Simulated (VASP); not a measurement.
These are PBEsol GGA, VASP's PBE PAW potentials (set 64) (plane waves; VASP) values and carry that method's errors.

A VASP calculation is set up with these files.

POSCAR:
```
TbN
1
    0.0000000000     2.4441565415     2.4441565415
    2.4441565415     0.0000000000     2.4441565415
    2.4441565415     2.4441565415     0.0000000000
Tb N
1 1
Direct
  0.0000000000   0.0000000000   0.0000000000
  0.5000000000   0.5000000000   0.5000000000
```

### INCAR
```
! general
SYSTEM   =  TbN
PREC     =  Accurate
ENCUT    =  520   ! plane-wave cut-off (eV)
LREAL    =  .FALSE.   ! projection in real space or not
LASPH    =  .TRUE.   ! aspherical one-centre terms
ICHARG   =  11

! electronic loop
EDIFF    =  1E-7
NELM     =  100   ! most electronic steps
ALGO     =  Normal   ! blocked Davidson
LMAXMIX  =  6   ! l cut-off of mixed one-centre charges

! smearing
ISMEAR   =  0
SIGMA    =  0.05   ! width (eV)

! functional
GGA      =  PS   ! PBEsol

! output
LWAVE    =  .FALSE.
LCHARG   =  .FALSE.
LORBIT   =  11   ! lm-projected
```

File KPOINTS:
```
k-points along high-symmetry lines
15
Line-mode
Reciprocal
  0.000000   0.000000   0.000000 ! GAMMA
  0.500000   0.000000   0.500000 ! X

  0.500000   0.000000   0.500000 ! X
  0.625000   0.250000   0.625000 ! U

  0.375000   0.375000   0.750000 ! K
  0.000000   0.000000   0.000000 ! GAMMA

  0.000000   0.000000   0.000000 ! GAMMA
  0.500000   0.500000   0.500000 ! L

  0.500000   0.500000   0.500000 ! L
  0.500000   0.250000   0.750000 ! W

  0.500000   0.250000   0.750000 ! W
  0.500000   0.000000   0.500000 ! X
```

POTCAR, in this order: Tb_3 N (PBE.64 set). Program: vasp_std. Read from the step before: CHGCAR.

Output

### OUTCAR
```
 ion  position               nearest neighbor table
   1  0.000  0.000  0.000-   2 2.44   2 2.44   2 2.44   2 2.44   2 2.44   2 2.44
   2  0.500  0.500  0.500-   1 2.44   1 2.44   1 2.44   1 2.44   1 2.44   1 2.44
  LATTYP: Found a face centered cubic cell.
 ALAT       =     4.8883130830
 Subroutine PRICEL returns:
 Original cell was already a primitive cell.
 Subroutine GETGRP returns: Found 48 space group operations
The static configuration has the point symmetry O_h .
The dynamic configuration has the point symmetry O_h .
 Subroutine INISYM returns: Found 48 space group operations
   k-points           NKPTS =     90   k-points in BZ     NKDIM =     90   number of bands    NBANDS=     11
   number of dos      NEDOS =    301   number of ions     NIONS =      2
   total plane-waves  NPLWV =  21952
   dimension x,y,z NGX =    28 NGY =   28 NGZ =   28
   dimension x,y,z NGXF=    56 NGYF=   56 NGZF=   56
   ions per type =               1   1
   PREC   = accura    normal or accurate (medium, high low for compatibility)
   ISTART =      0    job   : 0-new  1-cont  2-samecut
   ICHARG =     11    charge: 1-file 2-atom 10-const
   ISPIN  =      1    spin polarized calculation?
   LNONCOLLINEAR =      F non collinear calculations
   LSORBIT =      F    spin-orbit coupling
   INIWAV =      1    electr: 0-lowe 1-rand  2-diag
   ENCUT  =  520.0 eV  38.22 Ry    6.18 a.u.   6.43  6.43  6.43*2*pi/ulx,y,z
   NELM   =    100;   NELMIN=  2; NELMDL= -5     # of ELM steps
   EDIFF  = 0.1E-06   stopping-criterion for ELM
   LREAL  =      F    real-space projection
   NLSPLINE    = F    spline interpolate recip. space projectors
   LMAXMIX     =    6 max onsite mixed and CHGCAR
   VOSKOWN=      0    Vosko Wilk Nusair interpolation
   EDIFFG = 0.1E-05   stopping-criterion for IOM
   NSW    =      0    number of steps for IOM
   NBLOCK =      1;   KBLOCK =      1    inner block; outer block
   IBRION =     -1    ionic relax: 0-MD 1-quasi-New 2-CG
   NFREE  =      0    steps in history (QN), initial steepest desc. (CG)
   ISIF   =      2    stress and relaxation
   ISYM   =      2    0-nonsym 1-usesym 2-fastsym
   TEIN   =    0.0    initial temperature
   TEBEG  =    0.0;   TEEND  =   0.0 temperature during run
...
```

OSZICAR:
```
       N       E                     dE             d eps       ncg     rms          rms(c)
DAV:   1     0.456069514865E+02    0.45607E+02   -0.68115E+03  1988   0.119E+03
DAV:   2    -0.112878815583E+02   -0.56895E+02   -0.53554E+02  2370   0.254E+02
DAV:   3    -0.145225771201E+02   -0.32347E+01   -0.30555E+01  2782   0.429E+01
DAV:   4    -0.146031536120E+02   -0.80576E-01   -0.76198E-01  2440   0.569E+00
DAV:   5    -0.146054374424E+02   -0.22838E-02   -0.22679E-02  2506   0.823E-01
DAV:   6    -0.146055279108E+02   -0.90468E-04   -0.90401E-04  2618   0.120E-01
DAV:   7    -0.146055295069E+02   -0.15961E-05   -0.15961E-05  2532   0.174E-02
DAV:   8    -0.146055295604E+02   -0.53534E-07   -0.53244E-07  2374   0.267E-03
   1 F= -.14605530E+02 E0= -.14603304E+02  d E =-.445024E-02
```

File OUTCAR:
```
 val. band max:        3.9977052117   @ k =   0.4286   0.0000   0.4286

 cond. band min:       4.0281952753   @ k =   0.0000   0.0000   0.0000



 k-point     1 :       0.0000    0.0000    0.0000
  band No.  band energies     occupation
      1     -16.1837      2.00000
      2     -16.1837      2.00000
      3     -16.1837      2.00000
      4      -8.9966      2.00000
      5       4.0282      0.85258
      6       4.0282      0.85258
      7       4.0282      0.85257
      8       7.0892      0.00000
      9       7.0892      0.00000
     10       7.0892      0.00000
     11       7.9498      0.00000

 k-point     2 :       0.0357    0.0000    0.0357
  band No.  band energies     occupation
      1     -16.2053      2.00000
      2     -16.1889      2.00000
      3     -16.1889      2.00000
      4      -8.9588      2.00000
      5       3.8218      2.00000
      6       3.9958      1.53529
      7       3.9958      1.53528
      8       7.0189      0.00000
      9       7.1833      0.00000
     10       7.1833      0.00000
     11       8.0557      0.00000

 k-point     3 :       0.0714    0.0000    0.0714
  band No.  band energies     occupation
      1     -16.2671      2.00000
      2     -16.2043      2.00000
      3     -16.2043      2.00000
      4      -8.8511      2.00000
      5       3.3234      2.00000
      6       3.9123      1.99800
      7       3.9123      1.99800
      8       6.8219      0.00000
      9       7.4500      0.00000
     10       7.4500      0.00000
     11       8.2637      0.00000

 k-point     4 :       0.1071    0.0000    0.1071
  band No.  band energies     occupation
      1     -16.3609      2.00000
      2     -16.2289      2.00000
      3     -16.2289      2.00000
      4      -8.6916      2.00000
      5       2.7278      2.00000
      6       3.8071      2.00000
      7       3.8071      2.00000
      8       6.5328      0.00000
      9       7.8544      0.00000
     10       7.8544      0.00000
...
```

The 4f electrons are frozen in the core of the lanthanide potential, so 4f levels, which can set the real gap, and their magnetism are missing. The density is held fixed in this step, so its total energy and stress have no physical meaning.

The structure comes from a measured TbN entry (Fm-3m) of the Crystallography Open Database, whose conditions weren't checked. It was relaxed first.
